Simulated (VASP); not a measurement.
Computed with PBE GGA, VASP's PBE PAW potentials (set 64) (plane waves; VASP).

A VASP calculation is set up with these files.

File POSCAR:
```
Sn27Se27
1
   -0.0000000000     9.0755871019     9.0755871019
    9.0755871019    -0.0000000000     9.0755871019
    9.0755871019     9.0755871019    -0.0000000000
Sn Se
27 27
Direct
  0.0000000000   0.0000000000   0.0000000000
  0.0000000000   0.0000000000   0.3333330000
  0.0000000000   0.0000000000   0.6666670000
  0.0000000000   0.3333330000   0.0000000000
  0.0000000000   0.3333330000   0.3333330000
  0.0000000000   0.3333330000   0.6666670000
  0.0000000000   0.6666670000   0.0000000000
  0.0000000000   0.6666670000   0.3333330000
  0.0000000000   0.6666670000   0.6666670000
  0.3333330000   0.0000000000   0.0000000000
  0.3333330000   0.0000000000   0.3333330000
  0.3333330000   0.0000000000   0.6666670000
  0.3333330000   0.3333330000   0.0000000000
  0.3333330000   0.3333330000   0.3333330000
  0.3333330000   0.3333330000   0.6666670000
  0.3333330000   0.6666670000   0.0000000000
  0.3333330000   0.6666670000   0.3333330000
  0.3333330000   0.6666670000   0.6666670000
  0.6666670000   0.0000000000   0.0000000000
  0.6666670000   0.0000000000   0.3333330000
  0.6666670000   0.0000000000   0.6666670000
  0.6666670000   0.3333330000   0.0000000000
  0.6666670000   0.3333330000   0.3333330000
  0.6666670000   0.3333330000   0.6666670000
  0.6666670000   0.6666670000   0.0000000000
  0.6666670000   0.6666670000   0.3333330000
  0.6666670000   0.6666670000   0.6666670000
  0.1666670000   0.1666670000   0.1666670000
  0.1666670000   0.1666670000   0.5000000000
  0.1666670000   0.1666670000   0.8333330000
  0.1666670000   0.5000000000   0.1666670000
  0.1666670000   0.5000000000   0.5000000000
  0.1666670000   0.5000000000   0.8333330000
  0.1666670000   0.8333330000   0.1666670000
  0.1666670000   0.8333330000   0.5000000000
  0.1666670000   0.8333330000   0.8333330000
  0.5000000000   0.1666670000   0.1666670000
  0.5000000000   0.1666670000   0.5000000000
  0.5000000000   0.1666670000   0.8333330000
  0.5000000000   0.5000000000   0.1666670000
  0.5000000000   0.5000000000   0.5000000000
  0.5000000000   0.5000000000   0.8333330000
  0.5000000000   0.8333330000   0.1666670000
  0.5000000000   0.8333330000   0.5000000000
  0.5000000000   0.8333330000   0.8333330000
  0.8333330000   0.1666670000   0.1666670000
  0.8333330000   0.1666670000   0.5000000000
  0.8333330000   0.1666670000   0.8333330000
  0.8333330000   0.5000000000   0.1666670000
  0.8333330000   0.5000000000   0.5000000000
  0.8333330000   0.5000000000   0.8333330000
  0.8333330000   0.8333330000   0.1666670000
  0.8333330000   0.8333330000   0.5000000000
  0.8333330000   0.8333330000   0.8333330000
```

INCAR:
```
SYSTEM = Sn27Se27
PREC = Normal; ENCUT = 400; LREAL = Auto
LASPH = .TRUE.; SYMPREC = 1E-4
EDIFF = 1E-5; NELM = 100; NELMIN = 4
ALGO = Fast; LMAXMIX = 4
ISMEAR = 0; SIGMA = 0.05
GGA = PE
IBRION = 2; NSW = 20; ISIF = 2
EDIFFG = -0.03
LWAVE = .TRUE.; LCHARG = .FALSE.
```

**KPOINTS**
```
Regular mesh
0
Gamma
  1 1 1
0 0 0
```

POTCAR, in this order: Sn Se (PBE.64 set). Program: vasp_gam.

The supercell is sampled at Γ alone, which is coarse: total energies, pressure and levels can be off, energies of defects by several tenths of an eV.

**Question.** Predict the energy per atom (σ→0), pressure.

**Answer.** 
* **energy per atom (σ→0)**: -407.0 kJ/mol of atoms
* **pressure**: -15.3 kbar

### OSZICAR
```
...
RMM:  12    -0.227783924532E+03    0.13032E-02   -0.51503E-03   354   0.112E-01    0.105E-01
RMM:  13    -0.227783255550E+03    0.66898E-03   -0.44584E-03   334   0.849E-02    0.128E-02
RMM:  14    -0.227783421087E+03   -0.16554E-03   -0.15014E-03   391   0.451E-02    0.474E-02
RMM:  15    -0.227783365723E+03    0.55364E-04   -0.13275E-04   307   0.180E-02    0.303E-02
RMM:  16    -0.227783341446E+03    0.24276E-04   -0.64329E-05   277   0.989E-03    0.218E-02
RMM:  17    -0.227783336131E+03    0.53153E-05   -0.12338E-04   322   0.117E-02    0.910E-03
RMM:  18    -0.227783339361E+03   -0.32300E-05   -0.83929E-06   193   0.486E-03
   1 F= -.22778334E+03 E0= -.22778334E+03  d E =-.227783E+03
```

The cell is a supercell, built from a database entry that may be metastable or hypothetical.
